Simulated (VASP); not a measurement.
# Sr7Zr8O23 (a cell with a defect) in VASP: single point with PBEsol

Aim: the single point of Sr7Zr8O23 (a cell with a defect) with PBEsol.

Everything below comes from runs of VASP 6.6.1. Logs are shortened: lines on timing, memory, paths and dates and some standing lists are left out, and cuts for length are marked.

### 1 The cell of the first run

The cell holds a defect, 38 atoms: a = 8.260 Å, b = 8.260 Å, c = 8.260 Å, α = 90.00°, β = 90.00°, γ = 90.00°.

### 2 Single point, PBEsol

INCAR reads:

```
SYSTEM = Sr7Zr8O23
ALGO     = Normal         ! electronic algorithm
EDIFF    = 1E-6           ! SCF threshold, eV
ENCUT    = 520            ! plane-wave cutoff, eV
GGA      = PS             ! functional
GGA_COMPAT= .FALSE.      
ISIF     = 2              ! what is computed and relaxed
ISMEAR   = -1             ! smearing method
ISYM     = -1           
LASPH    = .TRUE.         ! aspherical terms in the spheres
LCHARG   = .FALSE.        ! write CHGCAR
LREAL    = Auto         
LWAVE    = .FALSE.        ! write WAVECAR
NBANDS   = 177            ! bands
NELM     = 120            ! most SCF steps
PREC     = Accurate       ! precision mode
SIGMA    = 0.05           ! smearing width, eV
```

KPOINTS reads:

```
explicit points
1
Reciprocal
  0.25000000   0.25000000   0.25000000 1
```

POSCAR reads:

```
Sr7Zr8O23
1.0
    8.2600000000      0.0000000000      0.0000000000
    0.0000000000      8.2600000000      0.0000000000
    0.0000000000      0.0000000000      8.2600000000
Sr Zr O
7 8 23
Direct
    0.0010820000      0.0009810000      0.9983330000
    0.9892540000      0.9879020000      0.5013510000
    0.9981690000      0.5112240000      0.9937890000
    0.9730930000      0.5157530000      0.4734650000
    0.5123100000      0.9974970000      0.0075380000
    0.5181330000      0.9698510000      0.5268990000
    0.5117590000      0.5110390000      0.0018800000
    0.2494320000      0.2553330000      0.2645720000
    0.2552520000      0.2495150000      0.7349910000
    0.2482260000      0.7566860000      0.2482200000
    0.2514490000      0.7455530000      0.7560810000
    0.7473290000      0.2502420000      0.2444900000
    0.7562370000      0.2474620000      0.7519490000
    0.7426220000      0.7523750000      0.2503630000
    0.7530580000      0.7407700000      0.7505610000
    0.2220990000      0.2296210000      0.4998060000
    0.1982370000      0.7491600000      0.9999860000
    0.2686610000      0.7923020000      0.5011720000
    0.7477830000      0.1983120000      0.9995550000
    0.7949730000      0.2684330000      0.4990370000
    0.7829300000      0.7835900000      0.0006500000
    0.7303080000      0.7306710000      0.5006930000
    0.0045790000      0.2330140000      0.2107160000
    0.0137840000      0.2641590000      0.7966430000
    0.9949300000      0.7771120000      0.2846300000
    0.0035970000      0.7119670000      0.7117750000
    0.4880910000      0.2733680000      0.1974580000
    0.5023390000      0.2095440000      0.7564550000
    0.4949110000      0.7429840000      0.2000130000
    0.5020570000      0.7759580000      0.7826490000
    0.2632910000      0.0131120000      0.2050390000
    0.2320310000      0.0047920000      0.7858630000
    0.2116150000      0.5017130000      0.2389510000
    0.2756840000      0.4882380000      0.8024790000
    0.7134140000      0.0033720000      0.2887350000
    0.7792760000      0.9941370000      0.7170100000
    0.7747300000      0.5016060000      0.2179700000
    0.7427270000      0.4942800000      0.8018010000
```

Potentials or basis: VASP PAW PBE potentials, release 64 (Sr_sv, Zr_sv, O).

Run with:

```sh
$ cat potpaw_PBE.64/Sr_sv/POTCAR potpaw_PBE.64/Zr_sv/POTCAR potpaw_PBE.64/O/POTCAR > POTCAR
$ mpirun -np 1 vasp_std > vasp.out
```

OUTCAR:

```text
SYSTEM = Sr7Zr8O23
   EDIFF = 1E-6
   ENCUT = 520
   GGA = PS
   ISIF = 2
   ISMEAR = -1
   ISYM = -1
   LASPH = .TRUE.
   LREAL = Auto
   NELM = 120
   PREC = Accurate

 ion  position               nearest neighbor table
   1  0.001  0.001  0.998-  21 2.54  32 2.59  23 2.60  17 2.64  19 2.65  24 2.74  31 2.76  36 2.96
                            25 3.00  26 3.36  35 3.38  13 3.52  10 3.54  11 3.57  12 3.57  15 3.61
   2  0.989  0.988  0.501-  36 2.49  25 2.50  16 2.77  18 2.82  20 2.82  26 2.87  35 2.88  22 3.01
                            32 3.09  23 3.14  31 3.34  24 3.35  15 3.49  14 3.50  13 3.55  10 3.55
   3  0.998  0.511  0.994-  17 2.57  24 2.61  37 2.62  38 2.64  33 2.69  34 2.79  26 2.86  21 2.87
                            23 2.91  25 3.26  19 3.31  15 3.42  11 3.46  13 3.57  10 3.58  14 3.59
   4  0.973  0.516  0.473-  20 2.53  26 2.56  25 2.67  37 2.67  22 2.69  33 2.77  16 3.14  23 3.20
                            14 3.29  38 3.32  18 3.35  24 3.40  12 3.44  15 3.46  10 3.55   8 3.58
   5  0.512  0.997  0.008-  19 2.56  30 2.61  31 2.63  29 2.64  28 2.72  27 2.77  21 2.85  35 2.86
                            32 2.95  36 3.26  17 3.31  14 3.43  12 3.46  10 3.56  13 3.57  15 3.60
   6  0.518  0.970  0.527-  18 2.54  35 2.56  22 2.65  30 2.65  36 2.68  28 2.74  32 3.20  16 3.26
                            15 3.28  29 3.29  20 3.37  31 3.41  11 3.45  14 3.45  13 3.55   9 3.61
   7  0.512  0.511  0.002-  29 2.52  38 2.53  27 2.55  34 2.56  37 2.81  30 2.84  33 3.16  21 3.18
                            28 3.21  19 3.24  17 3.25  14 3.44  15 3.45  12 3.53  11 3.54  10 3.60
   8  0.249  0.255  0.265-  16 1.97  27 2.05  31 2.06  33 2.07  23 2.08   4 3.58   2 3.65   1 3.67
                             5 3.71   3 3.71   7 3.72   9 3.89   6 3.90
   9  0.255  0.250  0.735-  16 1.97  34 2.06  24 2.06  32 2.07  28 2.08   6 3.61   2 3.64   1 3.65
                             3 3.71   5 3.73   7 3.74   4 3.86   8 3.89
  10  0.248  0.757  0.248-  29 2.08  17 2.09  18 2.12  25 2.12  33 2.13  31 2.15   1 3.54   4 3.55
                             2 3.55   5 3.56   3 3.58   7 3.60   6 3.66
  11  0.251  0.746  0.756-  17 2.06  30 2.10  26 2.10  18 2.15  32 2.16  34 2.17   6 3.45   3 3.46
                             7 3.54   1 3.57   2 3.62   5 3.65   4 3.79
  12  0.747  0.250  0.244-  19 2.07  35 2.09  37 2.10  20 2.14  23 2.15  27 2.18   4 3.44   5 3.46
                             7 3.53   1 3.57   2 3.63   3 3.64   6 3.79
  13  0.756  0.247  0.752-  38 2.08  19 2.09  20 2.12  28 2.12  36 2.12  24 2.16   1 3.52   6 3.55
                             2 3.55   3 3.57   5 3.57   7 3.62   4 3.66
  14  0.743  0.752  0.250-  22 2.08  29 2.09  21 2.11  37 2.11  35 2.11  25 2.11   4 3.29   5 3.43
                             7 3.44   6 3.45   2 3.50   3 3.59   1 3.62
  15  0.753  0.741  0.751-  22 2.07  38 2.08  26 2.11  30 2.11  21 2.11  36 2.12   6 3.28   3 3.42
                             7 3.45   4 3.46   2 3.49   5 3.60   1 3.61
  16  0.222  0.230  0.500-   8 1.97   9 1.97   2 2.77   4 3.14   6 3.26
  17  0.198  0.749  1.000-  11 2.06  10 2.09   3 2.57   1 2.64   7 3.25   5 3.31
  18  0.269  0.792  0.501-  10 2.12  11 2.15   6 2.54   2 2.82   4 3.35
  19  0.748  0.198  1.000-  12 2.07  13 2.09   5 2.56   1 2.65   7 3.24   3 3.31
  20  0.795  0.268  0.499-  13 2.12  12 2.14   4 2.53   2 2.82   6 3.37
  21  0.783  0.784  0.001-  14 2.11  15 2.11   1 2.54   5 2.85   3 2.87   7 3.18
  22  0.730  0.731  0.501-  15 2.07  14 2.08   6 2.65   4 2.69   2 3.01
  23  0.005  0.233  0.211-   8 2.08  12 2.15   1 2.60   3 2.91   2 3.14   4 3.20
  24  0.014  0.264  0.797-   9 2.06  13 2.16   3 2.61   1 2.74   2 3.35   4 3.40
  25  0.995  0.777  0.285-  14 2.11  10 2.12   2 2.50   4 2.67   1 3.00   3 3.26
  26  0.004  0.712  0.712-  11 2.10  15 2.11   4 2.56   3 2.86   2 2.87   1 3.36
  27  0.488  0.273  0.197-   8 2.05  12 2.18   7 2.55   5 2.77
  28  0.502  0.210  0.756-   9 2.08  13 2.12   5 2.72   6 2.74   7 3.21
  29  0.495  0.743  0.200-  10 2.08  14 2.09   7 2.52   5 2.64   6 3.29
  30  0.502  0.776  0.783-  11 2.10  15 2.11   5 2.61   6 2.65   7 2.84
  31  0.263  0.013  0.205-   8 2.06  10 2.15   5 2.63   1 2.76   2 3.34   6 3.41
  32  0.232  0.005  0.786-   9 2.07  11 2.16   1 2.59   5 2.95   2 3.09   6 3.20
  33  0.212  0.502  0.239-   8 2.07  10 2.13   3 2.69   4 2.77   7 3.16
  34  0.276  0.488  0.802-   9 2.06  11 2.17   7 2.56   3 2.79
  35  0.713  0.003  0.289-  12 2.09  14 2.11   6 2.56   5 2.86   2 2.88   1 3.38
  36  0.779  0.994  0.717-  13 2.12  15 2.12   2 2.49   6 2.68   1 2.96   5 3.26
  37  0.775  0.502  0.218-  12 2.10  14 2.11   3 2.62   4 2.67   7 2.81
  38  0.743  0.494  0.802-  15 2.08  13 2.08   7 2.53   3 2.64   4 3.32

IMPORTANT INFORMATION: All symmetrisations will be switched off!
NOSYMM: (Re-)initialisation of all symmetry stuff for point group C_1.

----------------------------------------------------------------------------------------

                                     Primitive cell

  volume of cell :     563.5600

  direct lattice vectors                    reciprocal lattice vectors
     8.260000000  0.000000000  0.000000000     0.121065375  0.000000000  0.000000000
     0.000000000  8.260000000  0.000000000     0.000000000  0.121065375  0.000000000
     0.000000000  0.000000000  8.260000000     0.000000000  0.000000000  0.121065375

  length of vectors
     8.260000000  8.260000000  8.260000000     0.121065375  0.121065375  0.121065375

  position of ions in fractional coordinates (direct lattice)
     0.001082000  0.000981000  0.998333000
     0.989254000  0.987902000  0.501351000
     0.998169000  0.511224000  0.993789000
     0.973093000  0.515753000  0.473465000
     0.512310000  0.997497000  0.007538000
     0.518133000  0.969851000  0.526899000
[... 30 lines left out ...]
     0.774730000  0.501606000  0.217970000
     0.742727000  0.494280000  0.801801000

  ion indices of the primitive-cell ions
   primitive index   ion index
                 1           1
                 2           2
                 3           3
                 4           4
                 5           5
                 6           6
[... 30 lines left out ...]
                37          37
                38          38

----------------------------------------------------------------------------------------

 KPOINTS: explicit points

Read explicit list of k-points.

 Found      1 k-points:

 Following reciprocal coordinates:
            Coordinates               Weight
  0.250000  0.250000  0.250000      1.000000
   k-points           NKPTS =      1   k-points in BZ     NKDIM =      1   number of bands    NBANDS=    177
   number of dos      NEDOS =    301   number of ions     NIONS =     38
   total plane-waves  NPLWV = 262144
   dimension x,y,z NGX =    64 NGY =   64 NGZ =   64
   dimension x,y,z NGXF=   128 NGYF=  128 NGZF=  128
   ions per type =               7   8  23
   NGX,Y,Z   is equivalent  to a cutoff of  12.88, 12.88, 12.88 a.u.
   NGXF,Y,Z  is equivalent  to a cutoff of  25.76, 25.76, 25.76 a.u.
 SYSTEM =  Sr7Zr8O23
   PREC   = accura    normal or accurate (medium, high low for compatibility)
   ISTART =      0    job   : 0-new  1-cont  2-samecut
   ICHARG =      2    charge: 1-file 2-atom 10-const
   ISPIN  =      1    spin polarized calculation?
   LNONCOLLINEAR =      F non collinear calculations
   LSORBIT =      F    spin-orbit coupling
   LASPH  =      T    aspherical Exc in radial PAW
   ENCUT  =  520.0 eV  38.22 Ry    6.18 a.u.  15.36 15.36 15.36*2*pi/ulx,y,z
   NELM   =    120;   NELMIN=  2; NELMDL= -5     # of ELM steps
   EDIFF  = 0.1E-05   stopping-criterion for ELM
   LREAL  =      T    real-space projection
   EDIFFG = 0.1E-04   stopping-criterion for IOM
   NSW    =      0    number of steps for IOM
   IBRION =     -1    ionic relax: 0-MD 1-quasi-New 2-CG
   NFREE  =      0    steps in history (QN), initial steepest desc. (CG)
   ISIF   =      2    stress and relaxation
   ISYM   =     -1    0-nonsym 1-usesym 2-fastsym
   POTIM  = 0.5000    time-step for ionic-motion
   TEBEG  =    0.0;   TEEND  =   0.0 temperature during run
   PSTRESS=    0.0 pullay stress
   NELECT =     304.0000    total number of electrons
   NUPDOWN=      -1.0000    fix difference up-down
   EMIN   =  10.00;   EMAX   =-10.00  energy-range for DOS
   EFERMI =   0.00;   METHOD = LEGACY
   ISMEAR =    -1;   SIGMA  =   0.05  broadening in eV -4-tet -1-fermi 0-gaus
   EFERMI_NEDOS =   21; number of points for ismear=-14 and -15
   IALGO  =     38    algorithm
   IMIX   =      4    mixing-type and parameters
     AMIX     =   0.40;   BMIX     =  1.00
     AMIX_MAG =   1.60;   BMIX_MAG =  1.00
  volume/ion in A,a.u.               =      14.83       100.08
  Fermi-wavevector in a.u.,A,eV,Ry     =   1.332660  2.518362 24.163706  1.775982
  Thomas-Fermi vector in A             =   2.461578
   LORBIT       =      0    0 simple, 1 ext, 2 COOP (PROOUT), +10 PAW based schemes
   GGA     = PS    functional components
   LHFCALC =     F    Hartree Fock is set to
   AEXX    =    0.0000 exact exchange contribution
   IVDW    =     0    specifies the selected vdW correction
   LEPSILON=     F    determine dielectric tensor
   LRPA    =     F    only Hartree local field effects (RPA)
 non-spin polarized calculation
  energy-cutoff  :      520.00
  volume of cell :      563.56
 maximum number of plane-waves:     15180
 NGX is ok and might be reduce to    64
   NGX = 31   NGY = 31   NGZ = 31

 number of electron     303.9999996 magnetization

 Free energy of the ion-electron system (eV)
  ---------------------------------------------------
  ext. energy  EPLUGINS =         0.00000000
  ---------------------------------------------------
  free energy    TOTEN  =      -330.95287874 eV

  energy without entropy =     -330.95287874  energy(sigma->0) =     -330.95287874

 E-fermi :   4.1765     XC(G=0): -10.4876

 val. band max:        2.9118794143   @ k =   0.2500   0.2500   0.2500
 cond. band min:       6.3163045553   @ k =   0.2500   0.2500   0.2500
 fundamental gap:      3.4044251410
 Fermi energy:         4.1765096967

 k-point     1 :       0.2500    0.2500    0.2500
  band No.  band energies     occupation
      1     -44.2076      2.00000
      2     -44.2024      2.00000
      3     -44.0556      2.00000
      4     -44.0457      2.00000
      5     -43.9561      2.00000
      6     -43.9518      2.00000
[... 156 lines left out ...]
    163       8.0955      0.00000
    164       8.1496      0.00000
 [bands above 164 left out]

------------------------ aborting loop because EDIFF is reached ----------------------------------------

  FORCE on cell =-STRESS in cart. coord.  units (eV):
  Direction    XX          YY          ZZ          XY          YZ          ZX
  --------------------------------------------------------------------------------------
  -------------------------------------------------------------------------------------
  Total      -14.2720104    -14.1353024    -10.0384007     -0.8179840     -0.8153607     -0.5204686
  in kB      -40.5747259    -40.1860708    -28.5387512     -2.3254942     -2.3180361     -1.4796703
  external PRESSURE =     -36.4331826 kB  Pullay stress =       0.0000000 kB

 VOLUME and BASIS-vectors are now :
 -----------------------------------------------------------------------------
  energy-cutoff  :      520.00
  volume of cell :      563.56
      direct lattice vectors                 reciprocal lattice vectors
     8.260000000  0.000000000  0.000000000     0.121065375  0.000000000  0.000000000
     0.000000000  8.260000000  0.000000000     0.000000000  0.121065375  0.000000000
     0.000000000  0.000000000  8.260000000     0.000000000  0.000000000  0.121065375

 POSITION                                       TOTAL-FORCE (eV/Angst)
 -----------------------------------------------------------------------------------
      0.00894      0.00810      8.24623         0.016669      0.015779      0.002914
      8.17124      8.16007      4.14116         0.040475      0.039050     -0.003210
      8.24488      4.22271      8.20870         0.002248     -0.016942      0.019019
      8.03775      4.26012      3.91082         0.030385     -0.033189     -0.002034
      4.23168      8.23933      0.06226        -0.021453     -0.004579     -0.010618
      4.27978      8.01097      4.35219        -0.032927      0.029241     -0.005007
[... 30 lines left out ...]
      6.39927      4.14327      1.80043        -0.009553      0.006242      0.003973
      6.13493      4.08275      6.62288         0.008895      0.008011     -0.018531
 -----------------------------------------------------------------------------------
    total drift:                               -0.004913     -0.010230      0.002685

  FREE ENERGIE OF THE ION-ELECTRON SYSTEM (eV)
  ---------------------------------------------------
  free  energy   TOTEN  =      -330.9528787351 eV

  energy  without entropy=     -330.9528787351  energy(sigma->0) =     -330.95287874
```

It took 4.6 min on 1 thread of Intel Xeon Platinum 8259CL at 2.50GHz (Skylake/Cascade Lake), shared host; peak memory 0.58 GiB.

Results:

```yaml
Free_energy: -330.9529 eV
Pressure: -3.6 GPa
Largest_force: 0.056 eV/Å
Band_gap_on_the_k_mesh: 3.40 eV
```

Forces on the atoms (eV/Å):
```
Sr   0.017  0.016  0.003
Sr   0.040  0.039 -0.003
Sr   0.002 -0.017  0.019
Sr   0.030 -0.033 -0.002
Sr  -0.021 -0.005 -0.011
Sr  -0.033  0.029 -0.005
Sr  -0.004 -0.002  0.001
Zr  -0.022  0.005 -0.022
Zr  -0.011 -0.014  0.014
Zr   0.009 -0.004  0.014
Zr   0.033  0.006 -0.017
Zr   0.012  0.037  0.013
Zr   0.007  0.010 -0.015
Zr  -0.012 -0.026 -0.012
Zr  -0.029 -0.003  0.013
O    0.001 -0.009  0.012
O    0.007 -0.001  0.001
O   -0.022 -0.014  0.003
O    0.004  0.007 -0.007
O   -0.017 -0.019  0.003
O   -0.007 -0.009 -0.006
O    0.004 -0.004  0.002
O   -0.016 -0.001  0.008
O   -0.020  0.005 -0.006
O   -0.015  0.004 -0.020
O   -0.016  0.011  0.009
O    0.033 -0.006  0.004
O    0.018  0.005  0.001
O    0.011  0.002  0.019
O    0.009 -0.014 -0.003
O    0.000 -0.024  0.000
O    0.008 -0.013 -0.002
O    0.003  0.018 -0.001
O   -0.008  0.029 -0.007
O    0.012 -0.012 -0.004
O   -0.005 -0.009  0.021
O   -0.010  0.006  0.004
O    0.009  0.008 -0.019
```

Caveat: the PAW data sets were made with another functional, which shifts forces and pressure a little.
